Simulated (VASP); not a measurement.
KLaPt2, 4 atoms in the cell. The typed cell holds 4 atoms: a = 3.894 Å, b = 3.894 Å, c = 6.938 Å, α = 73.70°, β = 106.30°, γ = 120.00°. The cell was built by a generator and needn't be a form met in nature.

```yaml
Program: VASP 6.6.1
Task: single point
Functional: PBE
Potentials_or_basis: VASP PAW PBE potentials, release 64 (K_sv, La, Pt)
Cutoff: 520 eV
k_mesh: 4 × 4 × 2
Occupations: fermi-dirac, width 0.05 eV
Spin: no spin polarisation
Dipole_correction: no
Further_INCAR_settings: ALGO = Normal; EDIFF = 1e-06; NBANDS = 28
```

Potentials or basis: VASP PAW PBE potentials, release 64 (K_sv, La, Pt).

Launch:

```sh
$ cat potpaw_PBE.64/K_sv/POTCAR potpaw_PBE.64/La/POTCAR potpaw_PBE.64/Pt/POTCAR > POTCAR
$ mpirun -np 1 vasp_std > vasp.out
```

Hardware: 1 thread of Intel(R) Xeon(R) Platinum 8488C (Sapphire Rapids), with other jobs on the host.

Q: How long does it take, and how much memory?

A: Wall time 86 s on 1 thread of Intel(R) Xeon(R) Platinum 8488C (Sapphire Rapids) (shared host), peak memory 0.25 GiB. Counts: scf iterations 17, k points 20.
